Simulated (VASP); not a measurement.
**MoSe2 on 8 metals**

Does the barrier of MoSe2 follow the work function of the metal under it?

Main program and level: VASP 6.6.1; PBE with D3(BJ), no spin polarisation; plane waves and PAW (Mo_sv, Se), in the first sound run; inputs show where later runs differ.

## Step 1: The structure

The cell holds 9 atoms: 3 Mo and 6 Se. Cell: a = 5.677 Å, b = 5.677 Å, c = 22.000 Å, α = 90.0°, β = 90.0°, γ = 120.0°. It derives from MoSe2 (2H-MoSe2 monolayer). Vacuum lies along c.

As a file:

```xyz
9
Lattice="4.9165 2.8385 0.0000 -4.9165 2.8385 0.0000 0.0000 0.0000 22.0000" Properties=species:S:1:pos:R:3
Mo    0.0000    1.8923   11.0000
Mo    3.2776    1.8923   11.0000
Mo   -3.2776    1.8923   11.0000
Se    1.6388    0.9462    9.3210
Se    0.0000    3.7847    9.3210
Se   -1.6388    0.9462    9.3210
Se    1.6388    0.9462   12.6790
Se    0.0000    3.7847   12.6790
Se   -1.6388    0.9462   12.6790
```

## Step 2: Levels of the free sheet, PBE

The free sheet gives its levels against the core potential of Mo.

Level: PBE with D3(BJ), no spin polarisation; plane waves and PAW (Mo_sv, Se).

The input, INCAR:

```
SYSTEM = MoSe2
PREC = Normal
ENCUT = 330
EDIFF = 1E-06
NELM = 120
ISMEAR = 0
SIGMA = 0.05
LREAL = .FALSE.
ALGO = Fast
GGA = PE
IVDW = 12
NBANDS = 61
LASPH = .TRUE.
LORBIT = 11
LWAVE = .FALSE.
LCHARG = .FALSE.
KPAR = 8
NCORE = 2
IDIPOL = 3
LDIPOL = .TRUE.
DIPOL = 0.5 0.5 0.5
LVHAR = .TRUE.
LVACPOTAV = .TRUE.
NEDOS = 1500
```

The input, POSCAR:

```
MoSe2
1.0
    4.9164645602      2.8385221373      0.0000000000
   -4.9164645601      2.8385221373      0.0000000000
    0.0000000000      0.0000000000     22.0000000000
Mo Se
3 6
Direct
    0.3333333333      0.3333333334      0.5000000000
    0.6666666667      0.0000000000      0.5000000000
    0.0000000000      0.6666666667      0.5000000000
    0.3333333333      0.0000000000      0.4236825665
    0.6666666667      0.6666666666      0.4236825665
    0.0000000000      0.3333333333      0.4236825665
    0.3333333333      0.0000000000      0.5763174335
    0.6666666667      0.6666666666      0.5763174335
    0.0000000000      0.3333333333      0.5763174335
```

The input, KPOINTS:

```
Automatic mesh
0
Gamma
9 9 1
0 0 0
```

Potentials, in the order of the species: Mo_sv and Se (PBE family, release 64).

On the command line:

```bash
> mpirun -np 16 vasp_std
```

Log:

```text
[banner, memory and clock lines left out]
running   16 mpi-ranks, on    1 nodes
[...]
LDA part: xc-table for (Slater+PW92), standard interpolation
 POSCAR, INCAR and KPOINTS ok, starting setup
[...]
entering main loop
       N       E                     dE             d eps       ncg     rms          rms(c)
DAV:   1     0.458956155239E+03    0.45896E+03   -0.31494E+04  1848   0.705E+02
DAV:   2    -0.196073134301E+02   -0.47856E+03   -0.45817E+03  1955   0.203E+02
DAV:   3    -0.620186143417E+02   -0.42411E+02   -0.41638E+02  1872   0.546E+01
DAV:   4    -0.629139721557E+02   -0.89536E+00   -0.89213E+00  1752   0.817E+00
[...]
RMM:  18    -0.599092855317E+02   -0.69001E-05   -0.12191E-06  1376   0.277E-03    0.133E-03
RMM:  19    -0.599092947811E+02   -0.92494E-05   -0.39744E-07  1254   0.157E-03    0.237E-04
RMM:  20    -0.599092956229E+02   -0.84178E-06   -0.66099E-08   766   0.672E-04
|                                                                             |
|           W    W    AA    RRRRR   N    N  II  N    N   GGGG   !!!           |
|           W    W   A  A   R    R  NN   N  II  NN   N  G    G  !!!           |
|           W    W  A    A  R    R  N N  N  II  N N  N  G       !!!           |
|           W WW W  AAAAAA  RRRRR   N  N N  II  N  N N  G  GGG   !            |
|           WW  WW  A    A  R   R   N   NN  II  N   NN  G    G                |
|           W    W  A    A  R    R  N    N  II  N    N   GGGG   !!!           |
|                                                                             |
|     Did not find any points to average over, which means that no vacuum     |
|     field-free region was found. Please increase the size of  your cell     |
|     in the dimension of the dipole correction to obtain accurate            |
|     workfunction values.                                                    |
|                                                                             |

   1 F= -.63043972E+02 E0= -.63043972E+02  d E =-.204635E-10
```

Run time: 26 s. Hardware: 16 MPI ranks of AMD EPYC 7R43, shared host; peak memory 4.5 GiB; 6.5 min of CPU time.

The logs omit lines about the potential files and the build; timing stands in the text.

From OUTCAR (step 2):

```text
 Edisp (eV)   -3.13468

  Total       0.04639     0.04639    -0.44022     0.00000     0.00000    -0.00000
  in kB       0.12104     0.12104    -1.14863     0.00000     0.00000    -0.00000
  external pressure =       -0.30 kB  Pullay stress =        0.00 kB

 POSITION                                       TOTAL-FORCE (eV/Angst)
 -----------------------------------------------------------------------------------
     -0.00000      1.89235     11.00000         0.000000      0.000000      0.000000
      3.27764      1.89235     11.00000        -0.000000     -0.000000      0.000000
     -3.27764      1.89235     11.00000        -0.000000     -0.000000      0.000000
      1.63882      0.94617      9.32102        -0.000000     -0.000000     -0.002845
      0.00000      3.78470      9.32102        -0.000000     -0.000000     -0.002845
     -1.63882      0.94617      9.32102        -0.000000      0.000000     -0.002845
      1.63882      0.94617     12.67898         0.000000     -0.000000      0.002845
      0.00000      3.78470     12.67898        -0.000000      0.000000      0.002845
     -1.63882      0.94617     12.67898         0.000000      0.000000      0.002845
 -----------------------------------------------------------------------------------
    total drift:                                0.000001     -0.000033      0.000004

  FREE ENERGIE OF THE ION-ELECTRON SYSTEM (eV)
  ---------------------------------------------------
  free  energy   TOTEN  =       -63.0439720036 eV

  energy  without entropy=      -63.0439720036  energy(sigma->0) =      -63.04397200

[... 3 further parts left out ...]
[key lines of the parts left out:]
E-fermi :  -1.7078
```

This run gave:

- energy(sigma→0) of the program: -63.0440 eV
- highest filled level below the vacuum, upper and lower side: 5.27, 5.27 eV

## Step 3: Relax the metal slab, PBE

One member in full, Pt: the two lower layers are held.

Level: PBE with D3(BJ); plane waves and PAW (Pt).

System, named by how it was started: Pt slab. The cell holds 16 atoms: 16 Pt. Its edges and angles: a = 5.677 Å, b = 5.677 Å, c = 29.724 Å, α = 90.0°, β = 90.0°, γ = 120.0°. It derives from Pt. Vacuum lies along c.

The input, INCAR:

```
SYSTEM = Pt
PREC = Normal
ENCUT = 330
EDIFF = 1E-05
NELM = 120
ISMEAR = 1
SIGMA = 0.1
LREAL = Auto
ALGO = Fast
GGA = PE
IVDW = 12
NBANDS = 99
LASPH = .TRUE.
LORBIT = 11
LWAVE = .FALSE.
LCHARG = .FALSE.
KPAR = 4
IBRION = 2
NSW = 30
ISIF = 2
EDIFFG = -0.03
POTIM = 0.4
MAXMIX = 40
IDIPOL = 3
LDIPOL = .TRUE.
DIPOL = 0.5 0.5 0.381
```

The input, POSCAR:

```
Pt
1.0
    4.9164645600      2.8385221370      0.0000000000
   -4.9164645600      2.8385221370      0.0000000000
    0.0000000000      0.0000000000     29.7238162090
Pt
16
Selective dynamics
Direct
    0.0000000000      0.0000000000      0.2691444440  F F F
    0.0000000000      0.5000000000      0.2691444440  F F F
    0.5000000000      0.0000000000      0.2691444440  F F F
    0.5000000000      0.5000000000      0.2691444440  F F F
    0.1666666670      0.3333333330      0.3438976220  F F F
    0.1666666670      0.8333333330      0.3438976220  F F F
    0.6666666670      0.3333333330      0.3438976220  F F F
    0.6666666670      0.8333333330      0.3438976220  F F F
    0.3333333330      0.1666666670      0.4186508000  T T T
    0.3333333330      0.6666666670      0.4186508000  T T T
    0.8333333330      0.1666666670      0.4186508000  T T T
    0.8333333330      0.6666666670      0.4186508000  T T T
    0.0000000000      0.0000000000      0.4934039770  T T T
    0.0000000000      0.5000000000      0.4934039770  T T T
    0.5000000000      0.0000000000      0.4934039770  T T T
    0.5000000000      0.5000000000      0.4934039770  T T T
```

The input, KPOINTS:

```
Automatic mesh
0
Gamma
6 6 1
0 0 0
```

Potentials, in the order of the species: Pt (PBE family, release 64).

On the command line:

```bash
> mpirun -np 4 vasp_std
```

Log:

```text
[banner, memory and clock lines left out]
running    4 mpi-ranks, on    1 nodes
[...]
LDA part: xc-table for (Slater+PW92), standard interpolation
 POSCAR, INCAR and KPOINTS ok, starting setup
[...]
entering main loop
       N       E                     dE             d eps       ncg     rms          rms(c)
DAV:   1     0.948374277844E+03    0.94837E+03   -0.53270E+04  1394   0.939E+02
DAV:   2    -0.208356058235E+02   -0.96921E+03   -0.89309E+03  1788   0.231E+02
DAV:   3    -0.956512401311E+02   -0.74816E+02   -0.68193E+02  1612   0.628E+01
DAV:   4    -0.981372258700E+02   -0.24860E+01   -0.24313E+01  1825   0.113E+01
[...]
RMM:  23    -0.922083128969E+02   -0.28214E-04   -0.42638E-06   748   0.451E-03    0.468E-03
RMM:  24    -0.922083231459E+02   -0.10249E-04   -0.13234E-06   509   0.294E-03    0.135E-03
RMM:  25    -0.922083323754E+02   -0.92295E-05   -0.73718E-07   417   0.255E-03
   1 F= -.10113147E+03 E0= -.10113040E+03  d E =-.101131E+03
[... from here on, the cycles between the ionic steps are left out ...]
   2 F= -.10114927E+03 E0= -.10114832E+03  d E =-.178055E-01
   3 F= -.10115183E+03 E0= -.10115091E+03  d E =-.203629E-01
   4 F= -.10115201E+03 E0= -.10115109E+03  d E =-.205410E-01
   5 F= -.10115199E+03 E0= -.10115108E+03  d E =-.205252E-01
   6 F= -.10115299E+03 E0= -.10115195E+03  d E =-.100044E-02
   7 F= -.10115602E+03 E0= -.10115459E+03  d E =-.402566E-02
   8 F= -.10115945E+03 E0= -.10115721E+03  d E =-.745613E-02
[...]
reached required accuracy - stopping structural energy minimisation
```

Elapsed: 5.8 min, on 4 MPI ranks; peak memory 1.9 GiB.

Parts of OUTCAR (step 3):

```text
  LATTYP: Found a hexagonal cell.
 ALAT       =     5.6770442743
 C/A-ratio  =     5.2357908047

 Subroutine GETGRP returns: Found 12 space group operations
 (whereof  6 operations were pure point group operations)

The static configuration has the point symmetry C_3v.
 The point group associated with its full space group is D_3d.

 Found      7 irreducible k-points:

   k-points           NKPTS =      7   k-points in BZ     NKDIM =      7   number of bands    NBANDS=     99

   dimension x,y,z NGX =    28 NGY =   28 NGZ =  140
   dimension x,y,z NGXF=    56 NGYF=   56 NGZF=  280

   ENCUT  =  330.0 eV  24.25 Ry    4.92 a.u.   8.41  8.41 44.03*2*pi/ulx,y,z

   NELECT =     160.0000    total number of electrons

 Edisp (eV)   -8.93748

 dipolmoment           0.000000      0.000000      0.000439 electrons x Angstroem

 E-fermi :  -0.7916

 k-point     1 :       0.0000    0.0000    0.0000
  band No.  band energies     occupation
    ...
     69      -0.9300      2.06463
     70      -0.9300      2.06463
     71      -0.9152      2.07088
     72      -0.9152      2.07088
     73      -0.9152      2.07088
     74      -0.7543      0.41550
     75      -0.7543      0.41549
     76      -0.6348     -0.04909
     77      -0.6348     -0.04909
     78      -0.6348     -0.04909
    ...

 k-point     2 :       0.1667   -0.0000    0.0000
  band No.  band energies     occupation
    ...
     73      -1.0431      2.00216
     74      -0.9382      2.05823
     75      -0.8555      1.87415
     76      -0.8555      1.87415
     77      -0.7844      0.87825
     78      -0.7564      0.44416
     79      -0.7564      0.44416
     80      -0.7380      0.22149
     81      -0.6920     -0.04937
     82      -0.5115     -0.00055
    ...

 Edisp (eV)   -8.95458

  Total     -28.35528   -28.35528    -0.68228     0.00000    -0.00000    -0.00000
  in kB     -54.76017   -54.76017    -1.31764     0.00000    -0.00000    -0.00000
  external pressure =      -36.95 kB  Pullay stress =        0.00 kB

  energy-cutoff  :      330.00
  volume of cell :      829.62
      direct lattice vectors                 reciprocal lattice vectors
     4.916464560  2.838522137  0.000000000     0.101699096  0.176148001  0.000000000
    -4.916464560  2.838522137  0.000000000    -0.101699096  0.176148001  0.000000000
     0.000000000  0.000000000 29.723816209     0.000000000  0.000000000  0.033643056

 POSITION                                       TOTAL-FORCE (eV/Angst)
 -----------------------------------------------------------------------------------
      0.00000      0.00000      8.00000         0.000000      0.000000     -0.132237
     -2.45823      1.41926      8.00000        -0.000000      0.000000     -0.132237
      2.45823      1.41926      8.00000         0.000000      0.000000     -0.132237
      0.00000      2.83852      8.00000         0.000000     -0.000000     -0.132237
     -0.81941      1.41926     10.22195         0.000000     -0.000000      0.142726
     -3.27764      2.83852     10.22195        -0.000000      0.000000      0.142726
      1.63882      2.83852     10.22195        -0.000000      0.000000      0.142726
     -0.81941      4.25778     10.22195        -0.000000      0.000000      0.142726
      0.81941      1.41926     12.40467        -0.000000      0.000000      0.006986
     -1.63882      2.83852     12.40467         0.000000     -0.000000      0.006986
      3.27764      2.83852     12.40467        -0.000000     -0.000000      0.006986
      0.81941      4.25778     12.40467        -0.000000      0.000000      0.006986
     -0.00000      0.00000     14.64440        -0.000000      0.000000     -0.017475
      2.45823      4.25778     14.64440        -0.000000     -0.000000     -0.017475
      2.45823      1.41926     14.64440        -0.000000     -0.000000     -0.017475
      0.00000      2.83852     14.64440        -0.000000      0.000000     -0.017475
 -----------------------------------------------------------------------------------
    total drift:                               -0.000000      0.000000     -0.128948

  FREE ENERGIE OF THE ION-ELECTRON SYSTEM (eV)
  ---------------------------------------------------
  free  energy   TOTEN  =      -101.1594469967 eV

  energy  without entropy=     -101.1527245725  energy(sigma->0) =     -101.15720619

 reached required accuracy - stopping structural energy minimisation

 vacuum level on the upper side and lower side of the slab         4.801         4.850

 total charge
# of ion       s       p       d       tot
------------------------------------------
    1        0.619   0.432   7.997   9.048
    2        0.619   0.432   7.997   9.048
    3        0.619   0.432   7.997   9.048
    4        0.619   0.432   7.997   9.048
    5        0.622   0.582   8.021   9.224
    6        0.622   0.582   8.021   9.224
    7        0.622   0.582   8.021   9.224
    8        0.622   0.582   8.021   9.224
    9        0.620   0.577   8.018   9.215
   10        0.620   0.577   8.018   9.215
   11        0.620   0.577   8.018   9.215
   12        0.620   0.577   8.018   9.215
   13        0.617   0.427   7.993   9.038
   14        0.617   0.427   7.993   9.038
   15        0.617   0.427   7.993   9.038
   16        0.617   0.427   7.993   9.038
--------------------------------------------------
tot          9.917   8.069 128.115 146.100

[... 7 further parts left out ...]
```

Read from the output:

```
energy(sigma→0) of the program : -101.1572 eV
ionic steps                    : 8
```

## Step 4: Work function of the metal, PBE

Level: PBE with D3(BJ); plane waves and PAW (Pt).

The input, INCAR:

```
SYSTEM = Pt
PREC = Normal
ENCUT = 330
EDIFF = 1E-06
NELM = 120
ISMEAR = 1
SIGMA = 0.1
LREAL = Auto
ALGO = Fast
GGA = PE
IVDW = 12
NBANDS = 99
LASPH = .TRUE.
LORBIT = 11
LWAVE = .FALSE.
LCHARG = .FALSE.
KPAR = 4
IDIPOL = 3
LDIPOL = .TRUE.
DIPOL = 0.5 0.5 0.381
LVHAR = .TRUE.
LVACPOTAV = .TRUE.
NEDOS = 1500
```

The input, POSCAR:

```
Pt
1.0
    4.9164645600      2.8385221370      0.0000000000
   -4.9164645600      2.8385221370      0.0000000000
    0.0000000000      0.0000000000     29.7238162090
Pt
16
Selective dynamics
Direct
    0.0000000000      0.0000000000      0.2691444440  F F F
    0.0000000000      0.5000000000      0.2691444440  F F F
    0.5000000000      0.0000000000      0.2691444440  F F F
    0.5000000000      0.5000000000      0.2691444440  F F F
    0.1666666670      0.3333333330      0.3438976220  F F F
    0.1666666670      0.8333333330      0.3438976220  F F F
    0.6666666670      0.3333333330      0.3438976220  F F F
    0.6666666670      0.8333333330      0.3438976220  F F F
    0.3333333330      0.1666666670      0.4173311362  T T T
    0.3333333330      0.6666666670      0.4173311362  T T T
    0.8333333330      0.1666666670      0.4173311362  T T T
    0.8333333330      0.6666666670      0.4173311362  T T T
    0.0000000000      0.0000000000      0.4926823054  T T T
    0.0000000000      0.5000000000      0.4926823054  T T T
    0.5000000000      0.0000000000      0.4926823054  T T T
    0.5000000000      0.5000000000      0.4926823054  T T T
```

The input, KPOINTS:

```
Automatic mesh
0
Gamma
9 9 1
0 0 0
```

On the command line:

```bash
> mpirun -np 4 vasp_std
```

Log:

```text
[... set-up lines as in an earlier step ...]
 entering main loop
       N       E                     dE             d eps       ncg     rms          rms(c)
DAV:   1     0.959827282684E+03    0.95983E+03   -0.52950E+04  2376   0.936E+02
DAV:   2    -0.200559689995E+02   -0.97988E+03   -0.90372E+03  3112   0.232E+02
DAV:   3    -0.954178217889E+02   -0.75362E+02   -0.68601E+02  2752   0.632E+01
DAV:   4    -0.980503874568E+02   -0.26326E+01   -0.25538E+01  3160   0.115E+01
[...]
RMM:  29    -0.921008142113E+02   -0.64234E-05   -0.44435E-07  1371   0.164E-03    0.670E-03
RMM:  30    -0.921008201247E+02   -0.59134E-05   -0.38969E-07  1184   0.121E-03    0.497E-03
RMM:  31    -0.921008208961E+02   -0.77136E-06   -0.56026E-08   475   0.701E-04
 [... a notice as in an earlier step ...]

   1 F= -.10105540E+03 E0= -.10105450E+03  d E =-.271677E-02
```

Elapsed: 3.4 min, on 4 MPI ranks; peak memory 2 GiB; 13 min of CPU time.

Parts of OUTCAR (step 4):

```text
 Edisp (eV)   -8.95458

  Total     -27.44981   -27.44981    -1.04805     0.00000     0.00000     0.00000
  in kB     -53.01151   -53.01151    -2.02401     0.00000     0.00000     0.00000
  external pressure =      -36.02 kB  Pullay stress =        0.00 kB

 POSITION                                       TOTAL-FORCE (eV/Angst)
 -----------------------------------------------------------------------------------
      0.00000      0.00000      8.00000         0.000000     -0.000000     -0.109619
     -2.45823      1.41926      8.00000         0.000000     -0.000000     -0.109619
      2.45823      1.41926      8.00000         0.000000     -0.000000     -0.109619
      0.00000      2.83852      8.00000        -0.000000      0.000000     -0.109619
     -0.81941      1.41926     10.22195        -0.000000      0.000000      0.121765
     -3.27764      2.83852     10.22195         0.000000     -0.000000      0.121765
      1.63882      2.83852     10.22195        -0.000000     -0.000000      0.121765
     -0.81941      4.25778     10.22195         0.000000     -0.000000      0.121765
      0.81941      1.41926     12.40467         0.000000     -0.000000      0.019892
     -1.63882      2.83852     12.40467         0.000000      0.000000      0.019892
      3.27764      2.83852     12.40467        -0.000000     -0.000000      0.019892
      0.81941      4.25778     12.40467        -0.000000      0.000000      0.019892
      0.00000      0.00000     14.64440        -0.000000     -0.000000     -0.032038
     -2.45823      1.41926     14.64440        -0.000000     -0.000000     -0.032038
      2.45823      1.41926     14.64440         0.000000      0.000000     -0.032038
      0.00000      2.83852     14.64440        -0.000000      0.000000     -0.032038
 -----------------------------------------------------------------------------------
    total drift:                               -0.000000      0.000000     -0.158641

  FREE ENERGIE OF THE ION-ELECTRON SYSTEM (eV)
  ---------------------------------------------------
  free  energy   TOTEN  =      -101.0554013119 eV

  energy  without entropy=     -101.0526845455  energy(sigma->0) =     -101.05449572

[... 1 part as in an earlier step ...]

[... 2 further parts left out ...]
[key lines of the parts left out:]
E-fermi :  -0.7590
```

This run gave:

| Item | Value |
| --- | --- |
| energy(sigma→0) of the program | -101.0545 eV |
| work function, upper and lower side | 5.63, 5.63 eV |

VASP warns that it found no field-free region by its own threshold; the planar potential, read 60 % of the way from the top atom to the cell's edge, stands at 5.63 eV above the Fermi level.

(Continued in part 2 of 3.)

[Lines on the potential files, build, host, timing and source positions are cut from VASP's logs without a mark.]

[Logs are printed without paths, hosts, clocks, repeated set-up lines and the standing remarks that a program may print on its own settings, such as how far it seeks lower states.]

[Hosts, paths, dates, database ids (printed as entryN), source tags and the programs' standing remarks are cut or masked in the printed files.]

[In band tables of VASP the shares of atoms and orbitals are scaled to a sum of 1 inside the atoms' spheres.]
